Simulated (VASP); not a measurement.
Computed with PBEsol GGA, VASP's PBE PAW potentials (set 64) (plane waves; VASP).

Input for VASP

### INCAR
```
SYSTEM = Cu3Sn
PREC = Accurate; ENCUT = 300; LREAL = F
LASPH = T
EDIFF = 1E-6; NELM = 100; ALGO = Normal
LMAXMIX = 4
ISMEAR = -1; SIGMA = 0.1
GGA = PS
ISIF = 2
LWAVE = F; LCHARG = F
```

POSCAR:
```
Cu3Sn
1
    4.2372160000     0.0000000000     0.0000000000
    0.0000000000     5.3238700000     0.0000000000
    0.0000000000     0.0000000000     4.6692790000
Cu Sn
6 2
Direct
  0.5000000000   0.0000000000   0.3010000000
  0.0000000000   0.5000000000   0.6990000000
  0.0000000000   0.7505200000   0.1558100000
  0.0000000000   0.2494800000   0.1558100000
  0.5000000000   0.7494800000   0.8441900000
  0.5000000000   0.2505200000   0.8441900000
  0.5000000000   0.5000000000   0.3411800000
  0.0000000000   0.0000000000   0.6588200000
```

**KPOINTS**
```
Automatic mesh
0
Gamma
4 3 4
0 0 0
```

POTCAR, in this order: Cu Sn_d (PBE.64 set). Program: vasp_std.

Task: What will the output report for the number of irreducible k-points (NKPTS), largest plane-wave count, number of space-group operations, FFT grid (NGX, NGY, NGZ)?

Result: 
```json
{
  "number of irreducible k-points (NKPTS)": "18",
  "largest_plane_wave_count": "1258",
  "number_of_space_group_operations": "8",
  "FFT grid (NGX, NGY, NGZ)": "24 × 30 × 28"
}
```

The structure comes from a computed database's Cu3Sn entry (Pmmn); how it stands against other phases isn't given here. The cell was not relaxed at this level, and its lattice is the entry's scaled by 0.98, which makes the volume 5.9 % smaller. The k-mesh is coarse (spacing up to 0.39 per Å, 2π included), so energies from this input may not be converged in it; the counts above are fixed by the input.
